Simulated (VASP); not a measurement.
VASP runs on ZnCu (space group Pm-3m) share one base input (PBE GGA, plane waves, VASP's PBE PAW potentials (set 64)) and change the settings named in each case.

**POSCAR**
```
ZnCu
1
    2.8875480000     0.0000000000     0.0000000000
    0.0000000000     2.8875480000     0.0000000000
    0.0000000000     0.0000000000     2.8875480000
Zn Cu
1 1
Direct
  0.5000000000   0.5000000000   0.5000000000
  0.0000000000   0.0000000000   0.0000000000
```

INCAR:
```
SYSTEM = ZnCu
PREC = Accurate
ENCUT = 300
EDIFF = 1E-6
NELM = 100
ALGO = Normal
LREAL = .FALSE.
LASPH = .TRUE.
ISMEAR = 1
SIGMA = 0.05
GGA = PE
LMAXMIX = 4
LWAVE = .FALSE.
LCHARG = .FALSE.
ISIF = 2
```

File KPOINTS:
```
Automatic mesh
0
Gamma
11 11 11
0 0 0
```

POTCAR, in this order: Zn Cu (PBE.64 set). Program: vasp_std.

| change | E(σ→0) (eV/atom) | pressure (GPa) | −TS (eV) |
|---|---|---|---|
| base run | -2.4744 | 9.71 | -0.0004 |
| EDIFF = 1E-09, ENCUT = 420, KPOINTS 15×15×15 Γ-centred mesh | -2.4721 | … | … |
| EDIFF = 1E-04, ENCUT = 150, ISMEAR = 0, SIGMA = 0.272, KPOINTS 8×8×8 Γ-centred mesh | 14.9224 | -1474.87 | -0.0173 |
| EDIFF = 1E-03, ENCUT = 150, ISMEAR = 0, SIGMA = 0.136, KPOINTS 4×4×4 Γ-centred mesh | 14.8791 | -1478.27 | -0.0135 |
| EDIFF = 1E-03, ENCUT = 180, GGA removed, SIGMA = 0.136, KPOINTS 1×1×1 Γ-centred mesh, POTCAR Zn Cu (LDA.64 set) | 5.1283 | -724.21 | -0.0589 |
| EDIFF = 1E-04, ENCUT = 210, KPOINTS 4×4×4 Γ-centred mesh | -1.9719 | -123.24 | -0.0019 |

Question: Some entries are withheld; supply them.

Answer: 
- EDIFF = 1E-09, ENCUT = 420, KPOINTS 15×15×15 Γ-centred mesh, pressure (GPa): 10.90
- EDIFF = 1E-09, ENCUT = 420, KPOINTS 15×15×15 Γ-centred mesh, −TS (eV): -0.0001

Energies of different potentials or functionals have different zeros.  At 300 eV the pressure can carry a Pulay error. Cutoffs of 150 to 210 eV are far too low for these potentials, so the energies and huge negative pressures of those rows are artefacts of the small basis.

Left out are runs that ran out of time, are held back, or changed the cell or the kind of run, fixed moments of cells without a moment, rows past the twelfth, gaps on odd meshes, pressures of charged cells and columns that move by less than the noise.

The structure comes from a computed database's ZnCu entry; how it stands against other phases isn't given here. The cell was not relaxed at this level, its lattice was scaled by up to 2.5 %. The electron count is odd and the run is not spin-polarised, which forces a metal.
